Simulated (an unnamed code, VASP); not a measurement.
# Cross-check of WO2 between VASP and the unnamed code, part 3 of 3

Wanted: the spread between two codes on one cell, functional and k mesh. The cell is taken from a series of runs on this material, whose earlier steps may have relaxed, scaled, displaced or heated it; both programs get it as it stands.

VASP 6.6.1 and the unnamed code.

So far: Starting point; the unnamed code: zone-centre phonons, LDA, pair 1; VASP: zone-centre phonons, LDA, pair 1; Side by side.

## Step 5: VASP: zone-centre phonons, LDA, pair 2

Level of this step: LDA, no spin polarisation; plane waves and PAW (W, O) (VASP).

Second derivatives magnify differences that forces hide, and they need a tight electronic threshold.

INCAR reads:

```
SYSTEM = WO2
PREC = Accurate
ENCUT = 600
EDIFF = 1E-08
NELM = 120
ISMEAR = 0
SIGMA = 0.01
LREAL = .FALSE.
ALGO = Normal
GGA = PW92
NBANDS = 15
LASPH = .TRUE.
LORBIT = 11
LWAVE = .FALSE.
LCHARG = .FALSE.
ISIF = 2
IBRION = 8
GGA_COMPAT = .FALSE.
EFERMI = MIDGAP
NELMDL = -8
KPAR = 2
```

POSCAR reads:

```
WO2
1.0
    2.7647987319      0.0000000000      0.0000000000
   -1.3823993659      2.4185716547      0.0000000000
    0.0000000000      0.0000000000     28.7000000000
W O
1 2
Direct
    0.3336187636      0.6672375271      0.3484320557
    0.6665239516      0.3330479031      0.3909462408
    0.6665239516      0.3330479031      0.3059178707
```

KPOINTS reads:

```
Automatic mesh
0
Gamma
12 12 1
0 0 0
```

The projector-augmented-wave data sets are W and O (LDA family, release 64).

Run with:

```bash
mpirun -np 2 vasp_std
```

Numbers of over 12 decimals in the logs are rounded to 6 here.

What it wrote:

```text
[banner, memory and clock lines left out]
running    2 mpi-ranks, on    1 nodes
[...]
[... a notice as in an earlier step ...]

 LDA part: xc-table for (Slater(with rela. corr.)+PW92), standard interpolation
 POSCAR, INCAR and KPOINTS ok, starting setup
[...]
entering main loop
       N       E                     dE             d eps       ncg     rms          rms(c)
DAV:   1     0.181320649903E+03    0.18132E+03   -0.71449E+03  1298   0.995E+02
DAV:   2    -0.129658005359E+02   -0.19429E+03   -0.17709E+03  2193   0.220E+02
DAV:   3    -0.355971390941E+02   -0.22631E+02   -0.22367E+02  1815   0.992E+01
DAV:   4    -0.359551135296E+02   -0.35797E+00   -0.35677E+00  1573   0.146E+01
[...]
DAV:  25    -0.315928091491E+02   -0.54925E-07   -0.70363E-10  1268   0.932E-05    0.720E-05
DAV:  26    -0.315928091938E+02   -0.44712E-07   -0.10726E-09  1156   0.106E-04    0.247E-05
DAV:  27    -0.315928092003E+02   -0.65061E-08   -0.79832E-11  1303   0.540E-05
   1 F= -.31592809E+02 E0= -.31592809E+02  d E =0.000000E+00
[...]
RMM:   9    -0.344239170649E+00   -0.28828E-06   -0.71244E-10  2333   0.843E-05    0.432E-05
RMM:  10    -0.344239326102E+00   -0.15545E-06    0.10059E-09  2301   0.295E-05    0.118E-05
RMM:  11    -0.344239327140E+00   -0.10383E-08    0.10838E-09  2338   0.119E-05    0.362E-06
 first order change of Fermi-energy   0.43563E-01
 force on displaced ion       2 direction 2 :  -0.000 -15.027   0.342
 Linear response progress:
  Degree of freedom:   6/  6
       N       E                     dE             d eps       ncg     rms          rms(c)
RMM:   1    -0.418785882344E+00   -0.41879E+00    0.26003E-01  2537   0.431E+00
RMM:   2    -0.404425392526E+00    0.14360E-01   -0.77047E-03  2001   0.736E-01    0.672E-01
RMM:   3    -0.404610737090E+00   -0.18534E-03   -0.28589E-03  2145   0.366E-01    0.359E-01
RMM:   4    -0.405412942961E+00   -0.80221E-03   -0.98442E-04  2168   0.173E-01    0.195E-01
[...]
RMM:  17    -0.405195497825E+00    0.15832E-06   -0.11022E-09  2317   0.704E-05    0.275E-06
RMM:  18    -0.405195447871E+00    0.49954E-07   -0.13931E-08  2269   0.373E-05    0.132E-06
RMM:  19    -0.405195453384E+00   -0.55133E-08   -0.28078E-09  2226   0.153E-05    0.724E-07
 first order change of Fermi-energy  -0.19190E+01
 force on displaced ion       2 direction 3 :   0.000   0.353 -29.936
 Linear response finished
```

Parts of OUTCAR (step 5):

```text
  Total        1.4753761      0.6564825      0.4010638      0.0000000      0.0000000      0.0000000
  in kB       12.3171136      5.4806154      3.3482637      0.0000000      0.0000000      0.0000000
  external PRESSURE =       7.0486643 kB  Pullay stress =       0.0000000 kB

 POSITION                                       TOTAL-FORCE (eV/Angst)
 -----------------------------------------------------------------------------------
      0.00000      1.61376     10.00000         0.000000      0.012461     -0.000000
      1.38240      0.80550     11.22016        -0.000000     -0.006231      0.200443
      1.38240      0.80550      8.77984        -0.000000     -0.006231     -0.200443
 -----------------------------------------------------------------------------------
    total drift:                               -0.000000      0.000217     -0.000095

[... 1 part as in an earlier step ...]

[... 1 further part left out ...]
```

## Step 6: unnamed code: zone-centre phonons, LDA, pair 2

The same cell, functional (in two slightly different forms) and mesh now go to the unnamed code, which takes its cutoff from its data sets.

The cell is taken from a series of runs on this material, whose earlier steps may have relaxed, scaled, displaced or heated it; both programs get it as it stands.

input.yaml reads:

```yaml
crystal:
  lattice:
    - [2.7647987319, 0.0, 0.0]
    - [-1.3823993659, 2.4185716547, 0.0]
    - [0.0, 0.0, 28.7]
  atoms:
    - { symbol: W, position: [0.3336187636, 0.6672375271, 0.3484320557] }
    - { symbol: O, position: [0.6665239515, 0.3330479031, 0.3909462408] }
    - { symbol: O, position: [0.6665239515, 0.3330479031, 0.3059178707] }
  periodic: [true, true, false]
kpoints:
  mp_grid: { grid: [12, 12, 1] }
hamiltonian:
  xc: lda
  pseudopotentials: { kind: paw, paw: { folder: soft_1 }, xc_functional: pbe }
scf:
  occupations: { method: fixed }
output:
  eigenvalues: true
phonons:
  method: dfpt
```

Run with:

```bash
dft run input.yaml --threads 4 --pin off --max-ram 16384MiB --backend cpu --events-out ev --progress --plain --runs-dir out
```

What it wrote:

```text
[...]
Crystal: 3 atoms, lattice volume = 191.913 Å³
Basis set: ecut = 420 eV, 3775 PW (Γ), exchange–correlation on 40×40×384 points (8 copies of the dense FFT grid, shifted against one another)
Bands: 17, of which v1, the nominal top of the filled ones, is band 13 counted from 1 (12 counted from 0)
Symmetry: 4 space group operations
[...]
k-point 2: bands = [... 9 lower, -12.1346, -11.7430, -9.9469, -7.5417, -4.3344, -4.1397, -3.7280, -2.7635]
  k-point 42: bands = [... 9 lower, -11.8128, -11.5132, -10.1695, -8.8417, -4.0812, -2.3906, -2.1483, -1.3399]
[...]
ASR residual: 4.442e-4 → 0.000e0 eV/Å²; symmetrization residual: 5.956e-6 eV/Å²
[...]
ASR residual per site (eV/Å²): 8.89e-5 4.43e-4 4.44e-4
  Γ frequencies (cm⁻¹): 0.00 0.00 0.00 505.03 508.98 514.09 519.84 728.88 731.11
[...]
[key lines of the parts left out:]
SCF converged after 10 iterations
Free energy (F): -11242.158614 eV
Fermi energy:    -6.614827 eV
```

The job ended after 31 s (4 threads of Arm Neoverse V2, shared host; peak memory 0.73 GiB).

## Step 7: Side by side

What differs besides the data sets and the points named for the pairs above, as far as they apply: the data sets hold 26 valence electrons in the unnamed code (on its PAW soft_1 files) and 18 in VASP. Total energies have different zeros and are not compared.

The two programs side by side:

```csv
quantity,unnamed code,VASP,difference
optical mode 1 (cm⁻¹),505.0,520.2,-2.92 %
optical mode 2 (cm⁻¹),509.0,523.9,-2.85 %
optical mode 3 (cm⁻¹),514.1,530.7,-3.12 %
optical mode 4 (cm⁻¹),519.8,536.4,-3.08 %
optical mode 5 (cm⁻¹),728.9,738.3,-1.28 %
optical mode 6 (cm⁻¹),731.1,744.0,-1.73 %
```

Modes are paired by rising frequency, not by their patterns, so a pair may set unlike modes beside each other; they are those without the splitting of longitudinal modes. Where the cell holds vacuum, a pressure given here is an average over it and none of the material.

## Step 8: VASP: zone-centre phonons, LDA, pair 3

Second derivatives magnify differences that forces hide, and they need a tight electronic threshold.

INCAR is that of step 5.

POSCAR reads:

```
WO2
1.0
    2.7927259918      0.0000000000      0.0000000000
   -1.3963629959      2.3943859381      0.0000000000
    0.0000000000      0.0000000000     28.7000000000
W O
1 2
Direct
    0.3330411159      0.6660822319      0.3484320557
    0.6668127753      0.3336255507      0.3909462872
    0.6668127753      0.3336255507      0.3059178241
```

KPOINTS is that of step 5.

Run with:

```bash
mpirun -np 2 vasp_std
```

What it wrote:

```text
[... set-up lines as in an earlier step ...]
 entering main loop
       N       E                     dE             d eps       ncg     rms          rms(c)
DAV:   1     0.176838782164E+03    0.17684E+03   -0.71144E+03  1298   0.988E+02
DAV:   2    -0.139036754322E+02   -0.19074E+03   -0.17460E+03  2224   0.217E+02
DAV:   3    -0.356306912853E+02   -0.21727E+02   -0.21534E+02  1850   0.967E+01
DAV:   4    -0.359556471292E+02   -0.32496E+00   -0.32387E+00  1537   0.140E+01
[...]
DAV:  25    -0.315928232450E+02   -0.54661E-07   -0.69744E-10  1282   0.933E-05    0.710E-05
DAV:  26    -0.315928232893E+02   -0.44251E-07   -0.10767E-09  1149   0.106E-04    0.247E-05
DAV:  27    -0.315928232956E+02   -0.62751E-08   -0.74541E-11  1303   0.545E-05
   1 F= -.31592823E+02 E0= -.31592823E+02  d E =0.000000E+00
 Linear response reoptimize wavefunctions to high precision
DAV:   1    -0.315928232987E+02   -0.30882E-08    0.35188E-11  1296   0.305E-05
DAV:   2    -0.315928232986E+02    0.45475E-10    0.55717E-11  1345   0.846E-06
 Linear response DOF=           6
 Linear response progress:
[...]
RMM:   9    -0.343929175150E+00   -0.34972E-06   -0.37536E-09  2328   0.939E-05    0.454E-05
RMM:  10    -0.343929343499E+00   -0.16835E-06    0.90945E-10  2296   0.278E-05    0.877E-06
RMM:  11    -0.343929335516E+00    0.79831E-08   -0.64210E-10  2273   0.120E-05    0.358E-06
 first order change of Fermi-energy  -0.44785E-01
 force on displaced ion       2 direction 2 :   0.000 -15.290  -0.354
 Linear response progress:
  Degree of freedom:   6/  6
       N       E                     dE             d eps       ncg     rms          rms(c)
RMM:   1    -0.418872489651E+00   -0.41887E+00    0.25915E-01  2536   0.431E+00
RMM:   2    -0.404417693088E+00    0.14455E-01   -0.76513E-03  2000   0.737E-01    0.672E-01
RMM:   3    -0.404614535291E+00   -0.19684E-03   -0.29001E-03  2148   0.366E-01    0.359E-01
RMM:   4    -0.405407479027E+00   -0.79294E-03   -0.93510E-04  2169   0.173E-01    0.195E-01
[...]
RMM:  17    -0.405195137250E+00    0.16461E-06    0.68478E-09  2313   0.731E-05    0.277E-06
RMM:  18    -0.405195087781E+00    0.49469E-07    0.40675E-09  2267   0.360E-05    0.132E-06
RMM:  19    -0.405195092793E+00   -0.50116E-08    0.29246E-09  2223   0.161E-05    0.723E-07
 first order change of Fermi-energy  -0.19191E+01
 force on displaced ion       2 direction 3 :   0.000  -0.344 -29.935
 Linear response finished
```

Hardware: 2 MPI ranks of Intel Xeon 6975P-C (Granite Rapids), shared host.

Parts of OUTCAR (step 8):

```text
  Total        0.6582235      1.4733521      0.4009583      0.0000000      0.0000000      0.0000000
  in kB        5.4951507     12.3002165      3.3473832      0.0000000      0.0000000      0.0000000
  external PRESSURE =       7.0475835 kB  Pullay stress =       0.0000000 kB

 POSITION                                       TOTAL-FORCE (eV/Angst)
 -----------------------------------------------------------------------------------
     -0.00000      1.59486     10.00000         0.000000     -0.012407      0.000000
      1.39636      0.79883     11.22016         0.000000      0.006203      0.200412
      1.39636      0.79883      8.77984         0.000000      0.006203     -0.200412
 -----------------------------------------------------------------------------------
    total drift:                                0.000000     -0.000080     -0.000086

[... 1 part as in an earlier step ...]

[... 1 further part left out ...]
```

## Step 9: unnamed code: zone-centre phonons, LDA, pair 3

The same cell, functional (in two slightly different forms) and mesh now go to the unnamed code, which takes its cutoff from its data sets.

The cell is taken from a series of runs on this material, whose earlier steps may have relaxed, scaled, displaced or heated it; both programs get it as it stands.

input.yaml, the sections that differ from step 6:

```yaml
crystal:
  lattice:
    - [2.7927259918, 0.0, 0.0]
    - [-1.3963629959, 2.3943859381, 0.0]
    - [0.0, 0.0, 28.7]
  atoms:
    - { symbol: W, position: [0.3330411159, 0.6660822319, 0.3484320557] }
    - { symbol: O, position: [0.6668127754, 0.3336255507, 0.3909462873] }
    - { symbol: O, position: [0.6668127754, 0.3336255507, 0.3059178242] }
  periodic: [true, true, false]
# kpoints, hamiltonian, scf, output, phonons: as in step 6
```

Run with:

```bash
dft run input.yaml --threads 4 --pin off --max-ram 16384MiB --backend cpu --events-out ev --progress --plain --runs-dir out
```

What it wrote:

```text
[...]
Crystal: 3 atoms, lattice volume = 191.913 Å³
Basis set: ecut = 420 eV, 3787 PW (Γ), exchange–correlation on 40×40×384 points (8 copies of the dense FFT grid, shifted against one another)
Bands: 17, of which v1, the nominal top of the filled ones, is band 13 counted from 1 (12 counted from 0)
Symmetry: 4 space group operations
[...]
k-point 2: bands = [... 9 lower, -12.0995, -11.8250, -9.9389, -7.5067, -4.4729, -4.0500, -3.7216, -2.8000]
  k-point 42: bands = [... 9 lower, -11.7590, -11.5584, -10.1874, -8.8072, -4.1540, -2.2971, -2.2630, -1.3702]
[...]
ASR residual: 3.595e-4 → 0.000e0 eV/Å²; symmetrization residual: 4.201e-6 eV/Å²
[...]
ASR residual per site (eV/Å²): 1.16e-4 3.58e-4 3.59e-4
  Γ frequencies (cm⁻¹): 0.00 0.00 0.00 505.13 508.88 514.10 519.82 728.88 731.11
[...]
[key lines of the parts left out:]
SCF converged after 10 iterations
Free energy (F): -11242.158606 eV
Fermi energy:    -6.614718 eV
```

It took 30 s on 4 threads of Arm Neoverse V2, shared host; peak memory 0.73 GiB.

## Step 10: Differences

What differs besides the data sets and the points named for the pairs above, as far as they apply: the data sets hold 26 valence electrons in the unnamed code (on its PAW soft_1 files) and 18 in VASP. Total energies have different zeros and are not compared.

Both answers:

```csv
quantity,unnamed code,VASP,difference
optical mode 1 (cm⁻¹),505.1,520.2,-2.90 %
optical mode 2 (cm⁻¹),508.9,523.9,-2.86 %
optical mode 3 (cm⁻¹),514.1,530.7,-3.13 %
optical mode 4 (cm⁻¹),519.8,536.3,-3.07 %
optical mode 5 (cm⁻¹),728.9,738.3,-1.28 %
optical mode 6 (cm⁻¹),731.1,744.0,-1.73 %
```

Modes are paired by rising frequency, not by their patterns, so a pair may set unlike modes beside each other; they are those without the splitting of longitudinal modes. Where the cell holds vacuum, a pressure given here is an average over it and none of the material.

## Step 11: Summary of results

```yaml
r_m_s_difference_of_the_optical_zone_centre_modes_each_program_s_sorted_by_frequency_zone_centre_phonons_lda_pair_1: 14 cm⁻¹
difference_in_optical_mode_3_zone_centre_phonons_lda_pair_1: -3.1 %
r_m_s_difference_of_the_optical_zone_centre_modes_each_program_s_sorted_by_frequency_zone_centre_phonons_lda_pair_2: 14 cm⁻¹
difference_in_optical_mode_3_zone_centre_phonons_lda_pair_2: -3.1 %
r_m_s_difference_of_the_optical_zone_centre_modes_each_program_s_sorted_by_frequency_zone_centre_phonons_lda_pair_3: 14 cm⁻¹
difference_in_optical_mode_3_zone_centre_phonons_lda_pair_3: -3.1 %
```

**Reading.** The r.m.s. difference of the optical zone-centre modes, each program's sorted by frequency is 14 cm⁻¹ (zone-centre phonons, LDA, pair 1). The data sets hold unlike numbers of valence electrons (26 in the unnamed code and 18 in VASP), so part of the differences may come from the potentials. Among the rows given in per cent, the largest difference of the zone-centre phonons, LDA, pair 1 pair is in optical mode 3, -3.1 %. Among the rows given in per cent, the largest difference of the zone-centre phonons, LDA, pair 2 pair is in optical mode 3, -3.1 %. Among the rows given in per cent, the largest difference of the zone-centre phonons, LDA, pair 3 pair is in optical mode 3, -3.1 %. How closely two codes agree says nothing of how well the functional describes the real material.

[Lines on the potential files, build, host, timing and source positions are cut from VASP's logs without a mark.]

[Logs are printed without paths, hosts, clocks, repeated set-up lines and the standing remarks that a program may print on its own settings, such as how far it seeks lower states.]

[Hosts, paths, dates, database ids (printed as entryN), source tags and the programs' standing remarks are cut or masked in the printed files.]

[VASP runs that did not converge can be left out without a line of their own.]
